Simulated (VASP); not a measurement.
All values below come from PBEsol GGA, VASP's PBE PAW potentials (set 64) (plane waves; VASP 6.6.1).

A VASP calculation is set up with these files.

File POSCAR:
```
MgCl2
5.9860180
  0.3005077833   0.1734983089   1.0000000000
 -0.3005077833   0.1734983089   1.0000000000
  0.0000000000  -0.3469964507   1.0000000000
Mg Cl
1 2
Cartesian
  0.0000000000   0.0000000000   0.0000000000
  0.0000000000   0.0000000431   0.7743000000
 -0.0000000000   0.0000001239   2.2257000000
```

### INCAR
```
SYSTEM=MgCl2
PREC=Accurate; ENCUT=300; LREAL=F
LASPH=T
EDIFF=1E-6; NELM=100; ALGO=Normal
ISMEAR=-1; SIGMA=0.01
GGA=PS
ISIF=2
LWAVE=F; LCHARG=F
```

File KPOINTS:
```
Automatic
0
gamma
 9 9 9
```

POTCAR, in this order: Mg Cl (PBE.64 set). Program: vasp_std.

The resulting files:

**OSZICAR**
```
       N       E                     dE             d eps       ncg     rms          rms(c)
DAV:   1     0.710340367755E+02    0.71034E+02   -0.51492E+03  2064   0.705E+02
DAV:   2    -0.710975986328E+01   -0.78144E+02   -0.72622E+02  3136   0.167E+02
DAV:   3    -0.115519463657E+02   -0.44422E+01   -0.44293E+01  2620   0.464E+01
DAV:   4    -0.115993203730E+02   -0.47374E-01   -0.47352E-01  2528   0.590E+00
DAV:   5    -0.116002238387E+02   -0.90347E-03   -0.90340E-03  2624   0.772E-01    0.462E+00
DAV:   6    -0.113642354422E+02    0.23599E+00   -0.40912E-01  2300   0.393E+00    0.310E+00
DAV:   7    -0.113363566835E+02    0.27879E-01   -0.14140E-01  2512   0.237E+00    0.148E+00
DAV:   8    -0.113367367011E+02   -0.38002E-03   -0.78573E-03  2528   0.742E-01    0.218E-01
DAV:   9    -0.113366870498E+02    0.49651E-04   -0.25835E-04  2620   0.154E-01    0.115E-01
DAV:  10    -0.113367300196E+02   -0.42970E-04   -0.13655E-04  2536   0.926E-02    0.172E-02
DAV:  11    -0.113367270075E+02    0.30121E-05   -0.29345E-05  2508   0.402E-02    0.124E-02
DAV:  12    -0.113367286286E+02   -0.16211E-05   -0.32691E-06  2624   0.150E-02    0.619E-03
DAV:  13    -0.113367290177E+02   -0.38915E-06   -0.18914E-07  1808   0.342E-03
   1 F= -.11336729E+02 E0= -.11336729E+02  d E =-.161781E-13
```

File OUTCAR:
```
------------------------ aborting loop because EDIFF is reached ----------------------------------------
  FORCE on cell =-STRESS in cart. coord.  units (eV):
  Direction    XX          YY          ZZ          XY          YZ          ZX
  --------------------------------------------------------------------------------------
  Total        0.2990856      0.2990857      0.4071931      0.0000000      0.0000000      0.0000000
  in kB        7.1415095      7.1415098      9.7228778      0.0000000      0.0000005      0.0000000
  external PRESSURE =       8.0019657 kB  Pullay stress =       0.0000000 kB
  volume of cell :       67.10
      direct lattice vectors                 reciprocal lattice vectors
     1.798845000  1.038564000  5.986018000     0.277956133  0.160478045  0.055685312
    -1.798845000  1.038564000  5.986018000    -0.277956133  0.160478045  0.055685312
     0.000000000 -2.077127000  5.986018000     0.000000000 -0.320956090  0.055685339
 POSITION                                       TOTAL-FORCE (eV/Angst)
 -----------------------------------------------------------------------------------
      0.00000      0.00000      0.00000        -0.000000     -0.000000      0.000000
      0.00000      0.00000      4.63497         0.000000     -0.000000     -0.164323
      0.00000      0.00000     13.32308         0.000000      0.000000      0.164323
 -----------------------------------------------------------------------------------
    total drift:                                0.000000      0.000000     -0.000000
  FREE ENERGIE OF THE ION-ELECTRON SYSTEM (eV)
  ---------------------------------------------------
  free  energy   TOTEN  =       -11.3367290177 eV

  energy  without entropy=      -11.3367290177  energy(sigma->0) =      -11.33672902
```
(Selected blocks of OUTCAR.)

### OUTCAR
```
 val. band max:        0.0662211715   @ k =   0.0000   0.0000   0.0000

 cond. band min:       5.7022528963   @ k =   0.0000   0.0000   0.0000


 Fermi energy:         0.3250226101

 k-point     1 :       0.0000    0.0000    0.0000
  band No.  band energies     occupation
      1     -13.7913      2.00000
      2     -12.9213      2.00000
      3      -3.1308      2.00000
      4      -0.5841      2.00000
      5      -0.5841      2.00000
      6      -0.1168      2.00000
      7      -0.1168      2.00000
      8       0.0662      2.00000
      9       5.7023      0.00000
     10       7.0747      0.00000
     11      10.2380      0.00000
     12      10.2380      0.00000

 k-point     2 :       0.1111   -0.0000    0.0000
  band No.  band energies     occupation
      1     -13.7179      2.00000
      2     -12.8923      2.00000
      3      -3.0396      2.00000
      4      -0.9834      2.00000
      5      -0.6717      2.00000
      6      -0.5056      2.00000
      7      -0.1745      2.00000
      8       0.0552      2.00000
      9       6.2084      0.00000
     10       7.5428      0.00000
     11       9.5725      0.00000
     12      10.5093      0.00000

 k-point     3 :       0.2222   -0.0000   -0.0000
  band No.  band energies     occupation
      1     -13.5173      2.00000
      2     -12.8239      2.00000
      3      -2.8291      2.00000
      4      -1.8056      2.00000
      5      -1.2492      2.00000
      6      -0.8751      2.00000
      7      -0.3213      2.00000
      8      -0.0832      2.00000
      9       7.1952      0.00000
     10       8.1375      0.00000
     11       9.3074      0.00000
     12       9.8979      0.00000

 k-point     4 :       0.3333   -0.0000   -0.0000
  band No.  band energies     occupation
      1     -13.2485      2.00000
      2     -12.7676      2.00000
      3      -2.9027      2.00000
      4      -2.4471      2.00000
      5      -1.6450      2.00000
      6      -1.0820      2.00000
...
```

At this cut-off the stress carries a Pulay error, which pulls relaxed volumes low.

The structure comes from a computed database's MgCl2 entry (R-3m), a phase known from measurement. The cell was not relaxed at this level, and its volume differs by -5.9 % from the start's.
